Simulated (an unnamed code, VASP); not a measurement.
# Cross-check of NiSe2 (1T-NiSe2, 2 layers, AA stacking) between VASP and the unnamed code

Wanted: the spread between two codes on one cell, functional and k mesh. The structure shown is the start of the unnamed-code relaxation below; VASP solves that cell, so the two are compared at the walk's first step.

Program: the unnamed code. Level of theory: plane waves, with VASP 6.6.1 beside it; PBE with D3(BJ). Results are calculated unless marked as measured.

**1. Set-up**

The cell holds 6 atoms: 4 Se and 2 Ni. Its edges and angles: a = 3.550 Å, b = 3.550 Å, c = 24.783 Å, α = 90.0°, β = 90.0°, γ = 120.0°. Vacuum lies along c.

Structure file:

```cif
data_structure
_symmetry_space_group_name_H-M 'P 1'
_symmetry_Int_Tables_number 1
_cell_length_a 3.5500
_cell_length_b 3.5500
_cell_length_c 24.7830
_cell_angle_alpha 90.000
_cell_angle_beta 90.000
_cell_angle_gamma 120.000
_cell_volume 270.48
loop_
_atom_site_label
_atom_site_type_symbol
_atom_site_fract_x
_atom_site_fract_y
_atom_site_fract_z
_atom_site_occupancy
Se1 Se 0.66667 0.33333 0.34298 1
Se2 Se 0.33333 0.66667 0.43342 1
Se3 Se 0.66667 0.33333 0.56658 1
Se4 Se 0.33333 0.66667 0.65702 1
Ni5 Ni 0.00000 0.00000 0.38820 1
Ni6 Ni 0.00000 0.00000 0.61180 1
```

**2. The unnamed code: relaxation, PBE with D3(BJ)**

The unnamed code runs on its default PAW (the set named soft_2) files.

The two programs are compared at the cell with which this relaxation starts, whose forces are those of its first step.

Input file input.yaml:

```yaml
crystal:
  lattice:
    - [3.55, 0.0, 0.0]
    - [-1.775, 3.0743901834, 0.0]
    - [0.0, 0.0, 24.7829680644]
  atoms:
    - { symbol: Se, position: [0.6666666667, 0.3333333333, 0.3429774827] }
    - { symbol: Ni, position: [0.0, 0.0, 0.3881997504] }
    - { symbol: Se, position: [0.3333333333, 0.6666666667, 0.4334220181] }
    - { symbol: Se, position: [0.6666666667, 0.3333333333, 0.5665779819] }
    - { symbol: Ni, position: [0.0, 0.0, 0.6118002496] }
    - { symbol: Se, position: [0.3333333333, 0.6666666667, 0.6570225173] }
kpoints:
  mp_grid: { grid: [12, 12, 1] }
hamiltonian:
  xc: pbe
  dispersion: d3bj
scf:
  occupations: { method: fermi_dirac, width: 0.05 }
  convergence: { dr2_threshold: 1.0e-08 }
efield:
  axis: 3
  dipole_correction: true
  ramp_position: 0.97
  ramp_width: 0.04
relax:
  f_tol: 0.01
  cell: { fix: [c, alpha, beta] }
output:
  write_potential: true
  write_density: true
  volumetric_format: npy
```

The run is started by

```
$ dft run input.yaml --threads 4 --pin off --max-ram 16384MiB --backend cpu --events-out ev --progress --plain --runs-dir out
```

Numbers of over 12 decimals in the logs are rounded to 6 here.

The program printed:

```text
Warning: relax.cell: scf.convergence.dr2_threshold = 1e-8 eV is looser than the 6e-10 eV advised for a relaxation that steers and ends on the stress (1e-10 eV for each atom of the cell: 6). What an SCF threshold leaves in a stress goes as its square root, and in the free energy as the threshold itself, and one threshold admits the most on a small cell: [figures from the program's tests cut] Set scf.convergence.dr2_threshold to 6e-10 eV or tighter. The threshold is an SCF's pass mark: one that does not reach it within its budget of iterations ends unconverged, or closes short of it on a stop that the run arms, and scf.convergence.dr2_threshold's page says what that costs each kind of run
Engine: dft, aarch64-unknown-linux-gnu
Pseudopotentials: kind: paw
Pseudopotential: Se, paw, valence charge 16, recommended cutoff 420 eV (normal), Se.paw
Pseudopotential: Ni, paw, valence charge 18, recommended cutoff 420 eV (normal), Ni.paw
Functional definition: PBE
  parameter kappa = 0.804
  parameter beta = 0.066725
  exchange = pbe_x(kappa = kappa, mu = beta*pi^2/3)
  correlation = pbe_c(beta = beta)
Crystal: 6 atoms, lattice volume = 270.483 Å³
Basis set: ecut = 420 eV, 5201 PW (Γ), exchange–correlation on 48×48×360 points (8 copies of the dense FFT grid, shifted against one another)
Bands: 60, of which v1, the nominal top of the filled ones, is band 50 counted from 1 (49 counted from 0)
Symmetry: 6 space group operations
k-points: 19 of 144 (time reversal used)
Non-local potential: Se, projectors of the file, l = 0: 2, l = 1: 2, l = 2: 3, l = 3: 1
Non-local potential: Ni, projectors of the file, l = 0: 3, l = 1: 2, l = 2: 3, l = 3: 1
PAW form: soft (Blöchl's): semilocal exchange-correlation on the pseudo side does not see the compensation charge
PAW one-centre angular grid: Se, 590 points (default); XC on 64 Gauss nodes
PAW one-centre angular grid: Ni, 590 points (default); XC on 64 Gauss nodes
Initial density: superposition of atomic densities (neutral atoms: chi_scale 0, normalization atom), corrected by the library's trained network
Initial wavefunctions: pseudopotential atomic-orbital guess
Functional: x = pbe(κ = 0.804, μ = 0.219515), c = pbe(β = 0.066725)
SCF iter   1: F=—  HF=-33558.853119 eV  |F-HF|=—  |Δ(HF+E_count)|=         —  Δρ=4.62e-3  dr2=5.20e-2  ethr=1.77e-3  p=0.000 e·Å  D=3.51e-5 V/Å  ΔV_dip=-0.00 eV  dr2_dipole=5.75e-8  V_vac-E_F(+/−)=4.83/4.83 eV  ⟨swp⟩=8.7  Hψ=4782  notcnv=0  defer=12
efield: sawtooth ramp at fractional position 0.9700 (set: `efield.ramp_position`, or a place that a band, a saddle search or an elastic batch's reference lends), width 0.0400; the density the first Hamiltonian is built on has a dipole p = 0.000 e·Å; the dipole correction subtracts the counter field D = 3.51e-5 V/Å, which shifts the + side's vacuum level by -0.00 eV against the − side's; the planar-averaged density in the ramp window peaks in size at 1.3e-5 e/Å³
preconditioner: auto → LDOS  [metal: Δε(μ)=0.062 eV  Ē_g=9.162 eV  σ=0.050 eV  W_gap=0.30  n_scr=72 (ndim 8)  ℏωp=15.0 eV  f_vac=0.569  D(μ)=1.85/eV (n_scr^D=8)  β→1.0]
SCF iter   2: F=—  HF=-33558.858836 eV  |F-HF|=—  |Δ(HF+E_count)|=   5.72e-3  Δρ=8.75e-3  dr2=1.56e-1  ethr=5.20e-5  p=0.000 e·Å  D=1.87e-5 V/Å  ΔV_dip=-0.00 eV  dr2_dipole=2.55e-8  V_vac-E_F(+/−)=4.83/4.83 eV  ⟨swp⟩=3.3  Hψ=2461  notcnv=0  defer=29
SCF iter   3: F=—  HF=-33558.847225 eV  |F-HF|=—  |Δ(HF+E_count)|=   1.16e-2  Δρ=1.95e-3  dr2=6.66e-3  ethr=5.20e-5  p=0.000 e·Å  D=1.18e-5 V/Å  ΔV_dip=-0.00 eV  dr2_dipole=6.41e-9  V_vac-E_F(+/−)=4.78/4.78 eV  ⟨swp⟩=2.2  Hψ=1562  notcnv=0  defer=29
SCF iter   4: F=—  HF=-33558.846540 eV  |F-HF|=—  |Δ(HF+E_count)|=   6.85e-4  Δρ=2.19e-4  dr2=9.67e-5  ethr=6.66e-6  p=0.000 e·Å  D=2.14e-6 V/Å  ΔV_dip=-0.00 eV  dr2_dipole=2.34e-11  V_vac-E_F(+/−)=4.78/4.78 eV  ⟨swp⟩=2.1  Hψ=1560  notcnv=0  defer=29
SCF iter   5: F=—  HF=-33558.846551 eV  |F-HF|=—  |Δ(HF+E_count)|=   1.06e-5  Δρ=4.59e-5  dr2=8.92e-6  ethr=9.67e-8  p=0.000 e·Å  D=2.61e-6 V/Å  ΔV_dip=-0.00 eV  dr2_dipole=1.92e-10  V_vac-E_F(+/−)=4.78/4.78 eV  ⟨swp⟩=2.6  Hψ=1854  notcnv=0  defer=29
SCF iter   6: F=—  HF=-33558.846574 eV  |F-HF|=—  |Δ(HF+E_count)|=   2.33e-5  Δρ=1.72e-5  dr2=5.21e-7  ethr=8.92e-9  p=0.000 e·Å  D=9.50e-7 V/Å  ΔV_dip=-0.00 eV  dr2_dipole=1.72e-12  V_vac-E_F(+/−)=4.78/4.78 eV  ⟨swp⟩=2.2  Hψ=1558  notcnv=0  defer=29
SCF iter   7: F=—  HF=-33558.846575 eV  |F-HF|=—  |Δ(HF+E_count)|=   8.26e-7  Δρ=5.61e-6  dr2=9.91e-8  ethr=5.21e-10  p=0.000 e·Å  D=1.60e-6 V/Å  ΔV_dip=-0.00 eV  dr2_dipole=8.98e-11  V_vac-E_F(+/−)=4.78/4.78 eV  ⟨swp⟩=2.5  Hψ=1900  notcnv=0  defer=29
[...]
SCF iter   4: F=—  HF=-33559.321986 eV  |F-HF|=—  |Δ(HF+E_count)|=   3.33e-7  Δρ=6.28e-6  dr2=6.83e-8  ethr=3.59e-11  p=0.000 e·Å  D=1.33e-5 V/Å  ΔV_dip=-0.00 eV  dr2_dipole=6.70e-14  V_vac-E_F(+/−)=5.06/5.06 eV  ⟨swp⟩=3.0  Hψ=2193  notcnv=0
SCF iter   5: F=-33559.321986 eV  HF=-33559.321986 eV  |F-HF|=2.86e-8  |Δ(HF+E_count)|=   2.52e-9  Δρ=3.14e-7  dr2=3.52e-10  ethr=1.00e-11  p=0.000 e·Å  D=1.33e-5 V/Å  ΔV_dip=-0.00 eV  dr2_dipole=1.53e-13  V_vac-E_F(+/−)=5.06/5.06 eV  ⟨swp⟩=11.1  Hψ=8783  notcnv=0
SCF 8 converged in 5 iterations: F = -33559.321986 eV  dr2 = 3.52e-10
relax step   8: F+E_penalty+E_count = -33559.32198612 eV  Δ(F+E_penalty+E_count) = +2.052e-4 eV  max|allowed force component| = 3.182e-3 eV/Å  Δτ_max = 0.0000 Å  P = +0.004 GPa  Ω = 266.943 Å³  fix = [c, alpha, beta]  reactions: c -0.011 GPa  stress off target by 1.08e-2 GPa on what of the cell is left free  SCF on the basis re-selected at this cell (its energy is not comparable with the rows above)  (5 SCF iters)
basis re-selected at this cell: Δ(F+E_penalty+E_count) = +2.052e-4 eV, ΔP = -0.000 GPa vs the last step (what re-selecting the basis moved, of the pressure what is left beyond the Pulay correction that the steps carried, after the strain that the cell walked since its last selection, with what the two solves' SCF thresholds leave and, on support functions, any second-order correction that the steps lacked; it is no m [...]
WARN: The output density's exchange-correlation potential varies sharply where the density is thin. Do not read a vacuum level from v_tot or v_xc, or from such a field of the output density. On a cell that repeats whose density bears no net charge and no dipole along the vacuum's axis use v_es (v_loc + v_h of the components); under efield.dipole_correction with no amplitude use v_es + v_field, which holds any externa [...]
SCF converged after 5 iterations
Free energy (F): -33559.321986 eV
Harris-Foulkes:  -33559.321986 eV  (|F-HF|=2.86e-8)
Internal energy: -33559.298454 eV  (E = F + TS)
E sigma→0 (E₀):  -33559.310220 eV
Entropy (-TS):   -0.023532 eV (-3.922 meV/atom)
Fermi energy:    1.777163 eV
Dipole field:    D = 0.000013 V/Å  (p = 0.000019 e·Å, saw-weighted, corrected)
Work function:   Φ+ = 5.0646 eV   Φ− = 5.0649 eV
Levels:          The Fermi level and band energies are counted from a zero that moves with the ramp; work functions are not
--- Per-component energies (eV) ---
  E_band       = -3150.339795
  E_kinetic    = 1038.436191
  E_local      = -156843.914786  (includes V_loc(G=0)·N_el)
  E_nonlocal   = -1110.021936
  E_hartree    = 77276.730190
  E_xc         = -586.584714
  E_vxc        = -611.770056  (∫ρ·V_xc dr)
  E_paw        = -10905.612055  (= ΣΔE_a)
  E_vpaw       = -176.533041  (= ΣTr[D̂ρ^β])
  E_aug_tail   = -0.001249  (compensation charges beyond the density's cutoff)
  E_efield     = 0.000000  (sawtooth field / dipole correction)
  E_vefield    = -0.000318  (∫n·V_field dr)
  E_ewald      = 57573.735339
  E_disp       = -2.065434  (pairwise vdW)
  E_smearing   = -0.023532  (= −TS)
  E_closure    = -0.000000  (closes the sum)
  Σ components = -33559.321986   (vs F -33559.321986, Δ=0.00e0)
--- Forces (eV/Å), atoms counted from 1 ---
  atom   1  Se     0.00000000     0.00000000     0.00318171
  atom   2  Ni     0.00000000    -0.00000000    -0.00271126
  atom   3  Se     0.00000000     0.00000000    -0.00075579
  atom   4  Se     0.00000000    -0.00000000     0.00075112
  atom   5  Ni     0.00000000     0.00000000     0.00271214
  atom   6  Se     0.00000000    -0.00000000    -0.00317793
  max |Σ_I F_I| component: 1.65e-8 eV/Å
--- Stress (GPa, compression-positive) ---
        0.010761       0.000000       0.000000
        0.000000       0.010761      -0.000000
        0.000000      -0.000000      -0.010699
  P = ⅓ Tr σ = 0.0036 GPa (0.036 kbar)
--- Band table (eV; the first three rows and the last of 19) ---
  k-point 0: bands = [... 46 lower, 1.4231, 1.7841, 1.7841, 2.4959, 3.1095, 3.1095, 3.4683, 3.4683, ... 6 higher]
  k-point 1: bands = [... 46 lower, 1.3020, 1.3913, 1.6936, 2.5043, 2.8877, 3.0447, 3.1112, 3.4564, ... 6 higher]
  k-point 2: bands = [... 46 lower, 0.9878, 1.0806, 1.4046, 1.6337, 2.3212, 2.9202, 3.1005, 3.4443, ... 6 higher]
  k-point 18: bands = [... 46 lower, 0.0130, 0.0130, 0.2503, 0.2503, 1.8247, 1.8247, 3.0925, 3.0925, ... 6 higher]
--- Relaxed structure (7 steps of the walk, 6 accepted, 1 SCFs on fresh bases) ---
  F+E_penalty+E_count = -33559.32198612 eV   max|allowed force component| = 3.182e-3 eV/Å   (the final SCF, on the basis selected at the relaxed cell)
  cell:  # Å, volume = 266.9427 Å³
    - [3.526688, 0.0, 0]
    - [-1.763344, 3.054202, 0]
    - [0, 0, 24.7829680644]
  atoms:
    - { symbol: Se, position: [0.666667, 0.333333, 0.353054] }
    - { symbol: Ni, position: [8.053910233031576e-18, 0, 0.403787] }
    - { symbol: Se, position: [0.333333, 0.666667, 0.452979] }
    - { symbol: Se, position: [0.666667, 0.333333, 0.547021] }
    - { symbol: Ni, position: [-8.053910639726016e-18, 0, 0.596213] }
    - { symbol: Se, position: [0.333333, 0.666667, 0.646946] }
```

Elapsed: 66 s, on 4 threads of Arm Neoverse V1, shared host; peak memory 0.77 GiB.

Reading the cycles: dr2 is the Hartree energy of the density residual (eV), the measure of convergence; HF is the Harris–Foulkes estimate of the energy, which meets the free energy F at convergence.

**3. VASP: single point, PBE with D3(BJ), start cell**

The same cell, functional, mesh and smearing now go to VASP, with its own data sets.

Lines of VASP's logs that name or quote its potential files are left out.

Input file INCAR:

```
SYSTEM = NiSe2
PREC = Accurate
ENCUT = 520
EDIFF = 1E-06
NELM = 120
ISMEAR = -1
SIGMA = 0.05
LREAL = .FALSE.
ALGO = Normal
GGA = PE
IVDW = 12
NBANDS = 28
LASPH = .TRUE.
LORBIT = 11
LWAVE = .FALSE.
LCHARG = .FALSE.
ISIF = 2
LDIPOL = .TRUE.
IDIPOL = 3
DIPOL = 0.5 0.5 0.5
LVHAR = .TRUE.
GGA_COMPAT = .FALSE.
NELMDL = -8
KPAR = 2
```

Input file POSCAR:

```
NiSe2
1.0
    3.5500000000      0.0000000000      0.0000000000
   -1.7750000000      3.0743900000      0.0000000000
    0.0000000000      0.0000000000     24.7829680000
Se Ni
4 2
Direct
    0.6666666667      0.3333333333      0.3429774836
    0.3333333333      0.6666666667      0.4334220179
    0.6666666667      0.3333333333      0.5665779821
    0.3333333333      0.6666666667      0.6570225164
    0.0000000000      0.0000000000      0.3881997507
    0.0000000000      0.0000000000      0.6118002493
```

Input file KPOINTS:

```
Automatic mesh
0
Gamma
12 12 1
0 0 0
```

The projector-augmented-wave data sets are Se and Ni (PBE family, release 64).

The run is started by

```
$ mpirun -np 2 vasp_std
```

The program printed:

```text
[banner, memory and clock lines left out]
running    2 mpi-ranks, on    1 nodes
 distrk:  each k-point on    1 cores,    2 groups
 distr:  one band on    1 cores,    1 groups

 POSCAR found type information on POSCAR SeNi
 POSCAR found :  2 types and       6 ions
 LDA part: xc-table for (Slater+PW92), standard interpolation
 POSCAR, INCAR and KPOINTS ok, starting setup
 FFT: planning ... GRIDC
 FFT: planning ... GRID_SOFT
 FFT: planning ... GRID
 WAVECAR not read
 entering main loop
       N       E                     dE             d eps       ncg     rms          rms(c)
DAV:   1     0.336979480297E+03    0.33698E+03   -0.17258E+04  1064   0.132E+03
DAV:   2     0.150639500614E+02   -0.32192E+03   -0.31033E+03  1356   0.295E+02
DAV:   3    -0.280743746473E+02   -0.43138E+02   -0.41517E+02  1264   0.118E+02
DAV:   4    -0.299746453557E+02   -0.19003E+01   -0.18850E+01  1208   0.262E+01
DAV:   5    -0.300245616282E+02   -0.49916E-01   -0.49882E-01  1364   0.408E+00
DAV:   6    -0.300260501998E+02   -0.14886E-02   -0.14885E-02  1400   0.668E-01
DAV:   7    -0.300260896229E+02   -0.39423E-04   -0.39423E-04  1428   0.106E-01
DAV:   8    -0.300260910188E+02   -0.13959E-05   -0.13958E-05  1156   0.169E-02    0.226E+01
DAV:   9    -0.435124789386E+02   -0.13486E+02   -0.12043E+02  1312   0.199E+02    0.434E+01
DAV:  10    -0.300167166666E+02    0.13496E+02   -0.19345E+01  1300   0.812E+01    0.185E+01
DAV:  11    -0.263839192948E+02    0.36328E+01   -0.21030E+01  1412   0.946E+01    0.887E+00
DAV:  12    -0.261498386377E+02    0.23408E+00   -0.63976E+00  1428   0.293E+01    0.191E+00
DAV:  13    -0.261495245422E+02    0.31410E-03   -0.27359E-01  1356   0.374E+00    0.148E+00
DAV:  14    -0.261380892351E+02    0.11435E-01   -0.26516E-02  1360   0.133E+00    0.837E-01
[...]
DAV:  22    -0.261335771175E+02   -0.24341E-04   -0.23425E-06   860   0.940E-03    0.295E-03
DAV:  23    -0.261335817670E+02   -0.46494E-05   -0.70449E-07   824   0.596E-03    0.180E-03
DAV:  24    -0.261335880212E+02   -0.62542E-05   -0.55633E-07   792   0.674E-03    0.193E-03
DAV:  25    -0.261335902408E+02   -0.22196E-05   -0.64238E-08   696   0.220E-03    0.819E-04
DAV:  26    -0.261335921865E+02   -0.19458E-05   -0.12710E-07   724   0.221E-03    0.358E-04
DAV:  27    -0.261335940140E+02   -0.18275E-05   -0.46262E-08   664   0.135E-03    0.522E-04
DAV:  28    -0.261335955043E+02   -0.14903E-05   -0.50469E-08   664   0.186E-03    0.422E-04
DAV:  29    -0.261335957066E+02   -0.20233E-06   -0.17202E-08   664   0.150E-03
   1 F= -.28012047E+02 E0= -.28002549E+02  d E =-.189951E-01
```

(Part 1 of 2 ends here.)

[Lines on the potential files, build, host, timing and source positions are cut from VASP's logs without a mark.]

[Logs are printed without paths, hosts, clocks, repeated set-up lines and the standing remarks that a program may print on its own settings, such as how far it seeks lower states.]

[Hosts, paths, dates, database ids (printed as entryN), source tags and the programs' standing remarks are cut or masked in the printed files.]

[VASP runs that did not converge can be left out without a line of their own.]
